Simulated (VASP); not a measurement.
Computed with r2SCAN meta-GGA, VASP's PBE PAW potentials (set 64) (plane waves; VASP).

Input for VASP

### POSCAR
```
GaSe
3.7707890
  0.9999999801   0.0000000000   0.0000000000
 -0.4999999901   0.8660254131   0.0000000000
  0.0000000000   0.0000000000   4.3726164763
Ga Se
4 4
Direct
  0.0000000000   0.0000000000   0.0739546842
  0.0000000000   0.0000000000   0.9260453158
  0.6666670000   0.3333330000   0.4260508547
  0.6666670000   0.3333330000   0.5739491453
  0.6666670000   0.3333330000   0.8559780733
  0.6666670000   0.3333330000   0.1440219267
  0.3333330000   0.6666670000   0.6440064767
  0.3333330000   0.6666670000   0.3559935233
```

File KPOINTS_OPT:
```
k-points along high-symmetry lines
6
Line-mode
Reciprocal
  0.000000   0.000000   0.000000 ! GAMMA
  0.500000   0.000000   0.000000 ! M

  0.500000   0.000000   0.000000 ! M
  0.333333   0.333333   0.000000 ! K

  0.333333   0.333333   0.000000 ! K
  0.000000   0.000000   0.000000 ! GAMMA

  0.000000   0.000000   0.000000 ! GAMMA
  0.000000   0.000000   0.500000 ! A

  0.000000   0.000000   0.500000 ! A
  0.500000   0.000000   0.500000 ! L

  0.500000   0.000000   0.500000 ! L
  0.333333   0.333333   0.500000 ! H

  0.333333   0.333333   0.500000 ! H
  0.000000   0.000000   0.500000 ! A

  0.500000   0.000000   0.500000 ! L
  0.500000   0.000000   0.000000 ! M

  0.333333   0.333333   0.500000 ! H
  0.333333   0.333333   0.000000 ! K
```

INCAR:
```
NEDOS = 601
EDIFF = 1E-7
SYSTEM = GaSe
LCHARG = .FALSE.
LMIXTAU = .TRUE.
METAGGA = R2SCAN
LMAXMIX = 4   ! l cut-off of mixed one-centre charges
LASPH = .TRUE.   ! aspherical one-centre terms
LEFG = .TRUE.
ALGO = Normal   ! blocked Davidson
ENCUT = 400   ! plane-wave cut-off (eV)
ISIF = 2   ! forces and stress, cell fixed
LORBIT = 11   ! lm-projected
LREAL = .FALSE.   ! projection in real space or not
ISMEAR = -5   ! tetrahedra, Bloechl
LWAVE = .FALSE.
NELM = 100   ! most electronic steps
PREC = Accurate
```

KPOINTS:
```
Automatic mesh
0
Gamma
8 8 2
0 0 0
```

POTCAR, in this order: Ga_d Se (PBE.64 set). Program: vasp_std.

What will the output report for the number of irreducible k-points (NKPTS), number of bands (NBANDS), largest plane-wave count, number of space-group operations, FFT grid (NGX, NGY, NGZ)?

The number of irreducible k-points (NKPTS) is 20. The number of bands (NBANDS) is 45. The largest plane-wave count comes out as 3714 and the number of space-group operations comes out as 12. The FFT grid (NGX, NGY, NGZ) comes out as 28 × 28 × 108.

The structure comes from a computed database's GaSe entry (P-6m2); how it stands against other phases isn't given here. It was relaxed first.
